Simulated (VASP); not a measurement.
# Adsorption sites of O on Ir(111), part 3 of 7

Aim: adsorption energies of O on the high-symmetry sites of Ir(111), at a coverage of 1/4.

VASP 6.6.1, plane waves and PAW; the level of theory is named at each step.

So far. Step 3 (The bulk reference, job self-consistent run, k-mesh …): The run ends at a pressure of -0.29 GPa. Step 4 (Surface relaxation): The run ended after 8 ionic steps, 0.174 eV below its first step, once the forces on the free atoms met EDIFFG = -0.03.

## Step 5: Potential and states of the slab

Level of this step: RPBE; plane waves and PAW (Ir) (VASP).

A static run writes the electrostatic potential without exchange and correlation (LVHAR), which is flat in the vacuum and gives the level to count from. The dipole correction cancels the field that unlike faces would set up across the vacuum.

The input, INCAR:

```
SYSTEM = Ir
PREC = Normal
ENCUT = 440
EDIFF = 1E-06
NELM = 120
ISMEAR = 1
SIGMA = 0.15
LREAL = .FALSE.
ALGO = Fast
GGA = RP
NBANDS = 66
LASPH = .TRUE.
LORBIT = 11
LWAVE = .FALSE.
LCHARG = .FALSE.
KPAR = 4
IDIPOL = 3
LDIPOL = .TRUE.
DIPOL = 0.5 0.5 0.497
LVHAR = .TRUE.
LVACPOTAV = .TRUE.
NEDOS = 1500
```

The input, POSCAR:

```
Ir
1.0
    5.4979375885      0.0000000000      0.0000000000
    2.7489687943      4.7613536201      0.0000000000
    0.0000000000      0.0000000000     19.4890472432
Ir
12
Selective dynamics
Direct
    0.1666666700      0.1666666700      0.3848315400  F F F
    0.6666666700      0.1666666700      0.3848315400  F F F
    0.1666666700      0.6666666700      0.3848315400  F F F
    0.6666666700      0.6666666700      0.3848315400  F F F
    0.8333333300      0.3333333300      0.4968111165  T T T
    0.3333333300      0.3333333300      0.4968111165  T T T
    0.8333333300      0.8333333300      0.4968111165  T T T
    0.3333333300      0.8333333300      0.4968111165  T T T
    0.0000000000      0.0000000000      0.6087625625  T T T
    0.5000000000      0.0000000000      0.6087625625  T T T
    0.0000000000      0.5000000000      0.6087625625  T T T
    0.5000000000      0.5000000000      0.6087625625  T T T
```

The input, KPOINTS:

```
Automatic mesh
0
Gamma
6 6 1
0 0 0
```

PAW data sets: Ir (PBE family, release 64).

Started as:

```
> mpirun -np 4 vasp_std
```

Output:

```text
[... set-up lines as in an earlier step ...]
 entering main loop
       N       E                     dE             d eps       ncg     rms          rms(c)
DAV:   1     0.950298239752E+03    0.95030E+03   -0.39727E+04   924   0.122E+03
DAV:   2     0.117100926186E+02   -0.93859E+03   -0.87452E+03   950   0.404E+02
DAV:   3    -0.895993973954E+02   -0.10131E+03   -0.93388E+02  1224   0.116E+02
DAV:   4    -0.971626125914E+02   -0.75632E+01   -0.70564E+01  1352   0.315E+01
DAV:   5    -0.975695347518E+02   -0.40692E+00   -0.37422E+00  1376   0.521E+00    0.419E+01
RMM:   6    -0.922353260491E+02    0.53342E+01   -0.10533E+01   947   0.200E+01    0.188E+01
RMM:   7    -0.954719431477E+02   -0.32366E+01   -0.18213E+01  1077   0.174E+01    0.167E+01
RMM:   8    -0.919196777898E+02    0.35523E+01   -0.49175E+00   986   0.126E+01    0.860E+00
RMM:   9    -0.921911411052E+02   -0.27146E+00   -0.19818E+00  1128   0.434E+00    0.921E+00
RMM:  10    -0.914200208210E+02    0.77112E+00   -0.49739E-01  1039   0.376E+00    0.175E+00
RMM:  11    -0.914028826407E+02    0.17138E-01   -0.20901E-01  1180   0.132E+00    0.687E-01
RMM:  12    -0.914034311117E+02   -0.54847E-03   -0.48595E-02  1285   0.680E-01    0.357E-01
RMM:  13    -0.914027372261E+02    0.69389E-03   -0.10283E-02  1327   0.265E-01    0.158E-01
RMM:  14    -0.914023652338E+02    0.37199E-03   -0.26607E-03  1345   0.107E-01    0.475E-02
RMM:  15    -0.914022048568E+02    0.16038E-03   -0.10252E-03  1116   0.997E-02    0.929E-02
RMM:  16    -0.914022407568E+02   -0.35900E-04   -0.43519E-04  1285   0.537E-02    0.207E-02
RMM:  17    -0.914024258039E+02   -0.18505E-03   -0.11631E-04  1136   0.299E-02    0.209E-02
RMM:  18    -0.914024966644E+02   -0.70861E-04   -0.83965E-05  1224   0.181E-02    0.753E-03
RMM:  19    -0.914025916454E+02   -0.94981E-04   -0.38648E-05  1068   0.149E-02    0.375E-03
RMM:  20    -0.914026140891E+02   -0.22444E-04   -0.11660E-05   876   0.790E-03    0.427E-03
RMM:  21    -0.914026383158E+02   -0.24227E-04   -0.14103E-06   687   0.785E-03    0.320E-03
RMM:  22    -0.914026530278E+02   -0.14712E-04    0.46161E-06   599   0.786E-03    0.226E-03
RMM:  23    -0.914026714680E+02   -0.18440E-04    0.49067E-06   588   0.499E-03    0.218E-03
RMM:  24    -0.914026764321E+02   -0.49641E-05    0.66457E-06   563   0.354E-03    0.178E-03
RMM:  25    -0.914026833724E+02   -0.69403E-05    0.44036E-06   557   0.388E-03    0.138E-03
RMM:  26    -0.914026854903E+02   -0.21179E-05    0.53315E-06   538   0.256E-03    0.941E-04
RMM:  27    -0.914026855084E+02   -0.18134E-07    0.33791E-06   366   0.147E-03
 -----------------------------------------------------------------------------
|                                                                             |
|           W    W    AA    RRRRR   N    N  II  N    N   GGGG   !!!           |
|           W    W   A  A   R    R  NN   N  II  NN   N  G    G  !!!           |
|           W    W  A    A  R    R  N N  N  II  N N  N  G       !!!           |
|           W WW W  AAAAAA  RRRRR   N  N N  II  N  N N  G  GGG   !            |
|           WW  WW  A    A  R   R   N   NN  II  N   NN  G    G                |
|           W    W  A    A  R    R  N    N  II  N    N   GGGG   !!!           |
|                                                                             |
|     Did not find any points to average over, which means that no vacuum     |
|     field-free region was found. Please increase the size of  your cell     |
|     in the dimension of the dipole correction to obtain accurate            |
|     workfunction values.                                                    |
|                                                                             |
 -----------------------------------------------------------------------------

   1 F= -.91402686E+02 E0= -.91404863E+02  d E =0.653198E-02
```

Run time: 57 s. Hardware: 4 MPI ranks of AMD EPYC 9R45, shared host; peak memory 1.3 GiB.

Parts of OUTCAR (step 5):

```text
   NELECT =     108.0000    total number of electrons

 dipolmoment           0.000000      0.000000      0.000014 electrons x Angstroem

 E-fermi :  -0.0125

 k-point     1 :       0.0000    0.0000    0.0000
  band No.  band energies     occupation
    ...
     42      -1.1032      2.00000
     43      -1.1032      2.00000
     44      -1.0614      2.00000
     45      -0.3767      2.00317
     46      -0.3767      2.00317
     47       0.3381     -0.00465
     48       0.3381     -0.00465
     49       0.3381     -0.00465
     50       0.4272     -0.00027
     51       0.4693     -0.00005
    ...

  Total      -11.7814003    -11.7814003     -0.2118347     -0.0000000     -0.0000000      0.0000000
  in kB      -36.9987151    -36.9987151     -0.6652530     -0.0000000     -0.0000000      0.0000000
  external PRESSURE =     -24.8875611 kB  Pullay stress =       0.0000000 kB

 POSITION                                       TOTAL-FORCE (eV/Angst)
 -----------------------------------------------------------------------------------
      1.37448      0.79356      7.50000         0.000000      0.000000      0.009825
      4.12345      0.79356      7.50000         0.000000      0.000000      0.009825
      2.74897      3.17424      7.50000         0.000000      0.000000      0.009825
      5.49794      3.17424      7.50000         0.000000      0.000000      0.009825
      5.49794      1.58712      9.68238        -0.000000     -0.000000     -0.005237
      2.74897      1.58712      9.68238        -0.000000      0.000000     -0.005237
      6.87242      3.96779      9.68238        -0.000000     -0.000000     -0.005237
      4.12345      3.96779      9.68238        -0.000000      0.000000     -0.005237
      0.00000      0.00000     11.86420        -0.000000     -0.000000     -0.004587
      2.74897      0.00000     11.86420        -0.000000     -0.000000     -0.004587
      1.37448      2.38068     11.86420        -0.000000     -0.000000     -0.004587
      4.12345      2.38068     11.86420        -0.000000     -0.000000     -0.004587
 -----------------------------------------------------------------------------------
    total drift:                               -0.000002     -0.000001     -0.000848

  FREE ENERGIE OF THE ION-ELECTRON SYSTEM (eV)
  ---------------------------------------------------
  free  energy   TOTEN  =       -91.4026855084 eV

  energy  without entropy=      -91.4092174906  energy(sigma->0) =      -91.40486284

 vacuum level on the upper side and lower side of the slab         5.178         5.177

[... 6 parts as in an earlier step ...]

[... 11 further parts left out ...]
```

Numbers from this step:

| Property | Result |
| --- | --- |
| electronic cycles | 27 |
| Fermi energy | -0.0125 eV |
| dipole moment | 0, 0, 1.40e-5 e·Å |
| vacuum levels | 5.178, 5.177 eV |
| work functions of the upper and lower face | 5.191, 5.189 eV |

Zero at the Fermi level. Planar average of the electrostatic potential against height:

| height (Å) | planar average of the electrostatic potential (eV) |
| --- | --- |
| 0 | 5.19 |
| 1 | 5.19 |
| 2 | 5.19 |
| 3 | 5.19 |
| 4 | 5.18 |
| 5 | 5.10 |
| 6 | 3.85 |
| 7 | -10.6 |
| 8 | -11.0 |
| 9 | -7.44 |
| 10 | -15.2 |
| 11 | -3.65 |
| 12 | -16.8 |
| 13 | 1.56 |
| 14 | 4.95 |
| 15 | 5.17 |
| 16 | 5.19 |
| 17 | 5.19 |
| 18 | 5.19 |
| 19 | 5.19 |

Density of states in the PAW spheres, an atom over height of the layer and energy from the Fermi level.

Ten even steps from '0' (0.03 states/eV) to '9' (2.08 states/eV), each cell a mean:
```
878
656
545
343
747
848
525
525
858
979
676
454
444
464
333
232
363
494
363
141
131
000
```
Columns: height of the layer (Å) from 7.5 to 11.9; rows upwards: energy from the Fermi level (eV) from -7.9 to 0.5.

The map of layer states is cut here 0.5 eV above the Fermi level, so it leaves out the states above that.

The vacuum level lies 5.19 eV above the Fermi level at the upper face; both faces agree, as the slab has next to no dipole.

The program found no field-free point at its default tolerance, but its printed level agrees with the flat part of the planar average.

On this mesh the fine structure of the density of states is sampling noise, and high empty states may be cut by the number of bands.

[end of part 3 of 7]

[Lines on the potential files, build, host, timing and source positions are cut from VASP's logs without a mark.]

[Logs are printed without paths, hosts, clocks, repeated set-up lines and the standing remarks that a program may print on its own settings, such as how far it seeks lower states.]

[Hosts, paths, dates, database ids (printed as entryN), source tags and the programs' standing remarks are cut or masked in the printed files.]

[Runs that stopped without an error message from VASP are left out.]

[In band tables of VASP the shares of atoms and orbitals are scaled to a sum of 1 inside the atoms' spheres.]
